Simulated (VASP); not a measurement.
PbS (rock salt): the LDA highest Γ mode (no LO-TO splitting) against the volume, with the cell scaled uniformly; LDA's own equilibrium is at 24.968 Å³/atom. VASP (PAW), 400 eV cut-off, 13×13×13 Γ-centred mesh, Gaussian smearing of 0.010 eV, potentials Pb_d S.   Fit ln ω as a straight line in ln V.

| V (Å³/atom) | ln(ω/cm⁻¹) |
|---|---|
| 22.721 | 4.9007 |
| 23.47 | 4.7623 |
| 24.219 | 4.5971 |
| 24.968 | 4.3826 |
| 25.717 | 4.0511 |
| 26.466 | 3.2178 |

Q: Fit the rows as the text says and predict the value at 21.972.

A: The slope is -10.00, which is only a mean mode Grüneisen parameter over these volumes: the rows curve, and the parameter itself grows steeply on expansion as the mode softens. The line misses the rows by up to 0.3536 and gives 5.4320 at 21.972. The run gave 5.0153, -0.4167 from the line.

Left out are failed runs and those whose mesh is unfit for this quantity.

The compound is PbS in the rock salt structure.
